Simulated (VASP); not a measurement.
Mg2Si (antifluorite) relaxed at rising pressure, in one space group throughout; other phases were not tried. The pressures are those reached. Calculation: LDA (Ceperley-Alder, Perdew-Zunger), VASP's LDA PAW potentials (set 64) (plane waves; VASP 6.6.1).

```tsv
P (GPa)	V (Å³/atom)	k-mesh
-0.03	20.348	6×6×6
5.06	18.924	9×9×9
10.07	17.883	9×9×9
19.86	16.410	9×9×9
30.00	15.325	9×9×9
```

A change of mesh leaves a small step in the series.

**Question.** Fit an equation of state and predict the volume at 44.94 GPa.

**Answer.** Least squares on the third-order Birch-Murnaghan form, P = (3B0/2)(y⁷ − y⁵)[1 + (3/4)(B′ − 4)(y² − 1)] with y = (V0/V)^(1/3), gives V0 = 20.341 Å³/atom, B0 = 61 GPa and B′ = 3.9, and so 14.154 Å³/atom. The run gave 14.151 Å³/atom, -0.0 % from the fit.

Pressures at which the relaxation failed are left out.

The compound is Mg2Si in the antifluorite structure.
